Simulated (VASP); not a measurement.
Method: PBE GGA, VASP's PBE PAW potentials (set 64) (plane waves; VASP 6.6.1).

A VASP calculation is set up with these files.

**INCAR**
```
SYSTEM  =  SiRu
PREC  =  Accurate; ENCUT  =  300; LREAL  =  .FALSE.
LASPH  =  .TRUE.
EDIFF  =  1E-6; NELM  =  100; ALGO  =  Normal
LMAXMIX  =  4
ISMEAR  =  -1; SIGMA  =  0.02
GGA  =  PE
ISIF  =  2
LWAVE  =  .FALSE.; LCHARG  =  .FALSE.
```

**KPOINTS**
```
Regular mesh
0
gamma
  2 2 2
```

File POSCAR:
```
SiRu
1
    4.7086000000     0.0000000000     0.0000000000
    0.0000000000     4.7086000000     0.0000000000
    0.0000000000     0.0000000000     4.7086000000
Si Ru
4 4
Direct
  0.1624200000   0.3375800000   0.6624200000
  0.3375800000   0.6624200000   0.1624200000
  0.6624200000   0.1624200000   0.3375800000
  0.8375800000   0.8375800000   0.8375800000
  0.8705900000   0.6294100000   0.3705900000
  0.6294100000   0.3705900000   0.8705900000
  0.3705900000   0.8705900000   0.6294100000
  0.1294100000   0.1294100000   0.1294100000
```

POTCAR, in this order: Si Ru_pv (PBE.64 set). Program: vasp_std.

Output of the run:

**OUTCAR**
```
 ion  position               nearest neighbor table
   1  0.162  0.338  0.662-   5 2.38   6 2.41   7 2.41   8 2.41   7 2.70   8 2.70   6 2.70   2 2.93
                             2 2.93   3 2.93   4 2.93   3 2.93   4 2.93
   2  0.338  0.662  0.162-   6 2.38   5 2.41   7 2.41   8 2.41   5 2.70   7 2.70   8 2.70   1 2.93
                             1 2.93   3 2.93   3 2.93   4 2.93   4 2.93
   3  0.662  0.162  0.338-   7 2.38   6 2.41   5 2.41   8 2.41   6 2.70   5 2.70   8 2.70   1 2.93
                             4 2.93   2 2.93   2 2.93   1 2.93   4 2.93
   4  0.838  0.838  0.838-   8 2.38   6 2.41   7 2.41   5 2.41   6 2.70   5 2.70   7 2.70   2 2.93
                             3 2.93   1 2.93   3 2.93   1 2.93   2 2.93
   5  0.871  0.629  0.371-   1 2.38   2 2.41   3 2.41   4 2.41   3 2.70   4 2.70   2 2.70   8 2.88
                             6 2.88   6 2.88   8 2.88   7 2.88   7 2.88
   6  0.629  0.371  0.871-   2 2.38   1 2.41   3 2.41   4 2.41   1 2.70   3 2.70   4 2.70   8 2.88
                             5 2.88   5 2.88   7 2.88   7 2.88   8 2.88
   7  0.371  0.871  0.629-   3 2.38   2 2.41   1 2.41   4 2.41   2 2.70   1 2.70   4 2.70   8 2.88
                             8 2.88   5 2.88   6 2.88   6 2.88   5 2.88
   8  0.129  0.129  0.129-   4 2.38   2 2.41   3 2.41   1 2.41   2 2.70   1 2.70   3 2.70   5 2.88
                             6 2.88   7 2.88   7 2.88   5 2.88   6 2.88
  LATTYP: Found a simple cubic cell.
 ALAT       =     4.7086000000
 Subroutine PRICEL returns:
 Original cell was already a primitive cell.
 Subroutine GETGRP returns: Found 12 space group operations
The static configuration has the point symmetry C_3 .
 The point group associated with its full space group is T   .
The dynamic configuration has the point symmetry C_3 .
...
```

File OSZICAR:
```
       N       E                     dE             d eps       ncg     rms          rms(c)
DAV:   1     0.523469683377E+03    0.52347E+03   -0.30718E+04   400   0.112E+03
DAV:   2    -0.396773056200E+02   -0.56315E+03   -0.54869E+03   380   0.384E+02
DAV:   3    -0.658944875071E+02   -0.26217E+02   -0.25915E+02   405   0.781E+01
DAV:   4    -0.664134524732E+02   -0.51896E+00   -0.51756E+00   416   0.972E+00
DAV:   5    -0.664242169769E+02   -0.10765E-01   -0.10761E-01   426   0.136E+00    0.325E+01
DAV:   6    -0.639416258146E+02    0.24826E+01   -0.20103E+01   380   0.253E+01    0.781E+00
DAV:   7    -0.635429458090E+02    0.39868E+00   -0.26860E+00   389   0.891E+00    0.751E+00
DAV:   8    -0.634386560937E+02    0.10429E+00   -0.39031E-01   353   0.339E+00    0.750E-01
DAV:   9    -0.634372660879E+02    0.13900E-02   -0.15946E-02   416   0.618E-01    0.475E-01
DAV:  10    -0.634367023411E+02    0.56375E-03   -0.26458E-03   375   0.320E-01    0.116E-01
DAV:  11    -0.634366784700E+02    0.23871E-04   -0.24517E-04   400   0.872E-02    0.531E-02
DAV:  12    -0.634366780618E+02    0.40823E-06   -0.13641E-05   370   0.212E-02    0.116E-02
DAV:  13    -0.634366747703E+02    0.32915E-05   -0.24601E-06   231   0.909E-03    0.368E-03
DAV:  14    -0.634366743702E+02    0.40006E-06   -0.31153E-07   190   0.293E-03
   1 F= -.63436674E+02 E0= -.63436669E+02  d E =-.111591E-04
```

**OUTCAR**
```
------------------------ aborting loop because EDIFF is reached ----------------------------------------
  FORCE on cell =-STRESS in cart. coord.  units (eV):
  Direction    XX          YY          ZZ          XY          YZ          ZX
  --------------------------------------------------------------------------------------
  Total        2.8838071      2.8838071      2.8838071      0.0000000      0.0000000      0.0000000
  in kB       44.2589800     44.2589800     44.2589800      0.0000000      0.0000000      0.0000000
  external PRESSURE =      44.2589800 kB  Pullay stress =       0.0000000 kB
  volume of cell :      104.39
      direct lattice vectors                 reciprocal lattice vectors
     4.708600000  0.000000000  0.000000000     0.212377352  0.000000000  0.000000000
     0.000000000  4.708600000  0.000000000     0.000000000  0.212377352  0.000000000
     0.000000000  0.000000000  4.708600000     0.000000000  0.000000000  0.212377352
 POSITION                                       TOTAL-FORCE (eV/Angst)
 -----------------------------------------------------------------------------------
      0.76477      1.58953      3.11907        -0.053409      0.053409     -0.053409
      1.58953      3.11907      0.76477         0.053409     -0.053409     -0.053409
      3.11907      0.76477      1.58953        -0.053409     -0.053409      0.053409
      3.94383      3.94383      3.94383         0.053409      0.053409      0.053409
      4.09926      2.96364      1.74496        -0.029348      0.029348     -0.029348
      2.96364      1.74496      4.09926         0.029348     -0.029348     -0.029348
      1.74496      4.09926      2.96364        -0.029348     -0.029348      0.029348
      0.60934      0.60934      0.60934         0.029348      0.029348      0.029348
 -----------------------------------------------------------------------------------
    total drift:                                0.000001      0.000001     -0.000000
  FREE ENERGIE OF THE ION-ELECTRON SYSTEM (eV)
  ---------------------------------------------------
  free  energy   TOTEN  =       -63.4366743702 eV

  energy  without entropy=      -63.4366632111  energy(sigma->0) =      -63.43666879
```
(Selected blocks of OUTCAR.)

File OUTCAR:
```
 val. band max:       12.1547237429   @ k =   0.5000   0.0000   0.0000

 cond. band min:      12.5979876088   @ k =   0.5000   0.0000   0.0000


 Fermi energy:        12.3763566007

 k-point     1 :       0.0000    0.0000    0.0000
  band No.  band energies     occupation
      1     -30.6349      2.00000
      2     -30.6349      2.00000
      3     -30.6349      2.00000
      4     -30.4559      2.00000
      5     -30.4519      2.00000
      6     -30.4519      2.00000
      7     -30.4519      2.00000
      8     -30.2939      2.00000
      9     -30.2939      2.00000
     10     -30.2313      2.00000
     11     -30.2313      2.00000
     12     -30.2313      2.00000
     13      -0.2299      2.00000
     14       3.9147      2.00000
     15       3.9147      2.00000
     16       3.9147      2.00000
     17       6.8678      2.00000
     18       6.8678      2.00000
     19       6.8678      2.00000
     20       7.6974      2.00000
     21       7.7761      2.00000
     22       7.7761      2.00000
     23       7.7761      2.00000
     24       8.5973      2.00000
     25       8.5973      2.00000
     26       8.5973      2.00000
     27       8.6011      2.00000
     28       8.6011      2.00000
     29       9.8873      2.00000
     30       9.8873      2.00000
     31       9.8873      2.00000
     32      11.8054      2.00000
     33      11.8054      2.00000
     34      11.8054      2.00000
     35      11.9914      2.00000
     36      11.9914      2.00000
     37      13.3335      0.00000
     38      13.3335      0.00000
     39      13.3335      0.00000
     40      15.4457      0.00000
     41      15.4457      0.00000
     42      15.4457      0.00000
     43      16.7735      0.00000

 k-point     2 :       0.5000    0.0000    0.0000
  band No.  band energies     occupation
      1     -30.6610      2.00000
      2     -30.6610      2.00000
      3     -30.5304      2.00000
      4     -30.5304      2.00000
      5     -30.4898      2.00000
...
```

At this cut-off the stress carries a Pulay error, which pulls relaxed volumes low.

The structure comes from a computed database's SiRu entry; how it stands against other phases isn't given here. The cell was not relaxed at this level. The k-mesh is coarse (spacing up to 0.67 per Å, 2π included), so the numbers may not be converged in it. The run is one of a series of settings (KPOINTS 2×2×2 Γ-centred mesh against the base run), some of them coarse on purpose.
